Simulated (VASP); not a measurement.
RbPd:

```
CELL_PARAMETERS angstrom
0.00000 3.09676 3.09676
3.09676 0.00000 3.09676
3.09676 3.09676 0.00000
ATOMIC_POSITIONS crystal
Rb 0.50000 0.50000 0.50000
Pd 0.00000 0.00000 0.00000
```

The cell was built by a generator and needn't be a form met in nature.

- Program: VASP 6.6.1
- Task: relaxation of cell and atoms
- Functional: PBE
- Potentials or basis: VASP PAW PBE potentials, release 64 (Rb_sv, Pd)
- Cutoff: 600 eV
- k mesh: 8 × 8 × 8
- Occupations: methfessel-paxton, width 0.2 eV
- Spin: no spin polarisation

At the start: pressure 4.0 GPa; volume 29.70 Å³/atom.

Task: Where does the relaxation end?

Result: Over 4 steps the energy falls by 78.6 meV/atom and the volume is 37.41 Å³/atom (+26.0 %); space group Fm-3m (No. 225, to 0.05 Å).

Step by step:
```
step  energy change (eV)  largest force (eV/Å)  pressure (GPa)  volume (Å³)
   1              0.0000                0.0000            3.96        59.40
   2             -0.1124                0.0000            1.74        65.93
   3             -0.1544                0.0000            0.38        72.62
   4             -0.1573                0.0000            0.06        74.81
```

Final structure:
```yaml
crystal:
  lattice:
    - [0.00000, 3.34438, 3.34438]
    - [3.34438, 0.00000, 3.34438]
    - [3.34438, 3.34438, 0.00000]
  atoms:
    - { symbol: Rb, position: [0.50000, 0.50000, 0.50000] }
    - { symbol: Pd, position: [0.00000, 0.00000, 0.00000] }
```

Caveat: the volume moved by over 15 % at a fixed basis, so the end points are rough.

Run time: the PBE cell relaxation behind this (2 atoms in its input) took 82 s on one MPI rank of Intel Xeon Platinum 8488C (Sapphire Rapids). Command: `mpirun -np 1 vasp_std > vasp.out`. The host was shared, so the time is rough.
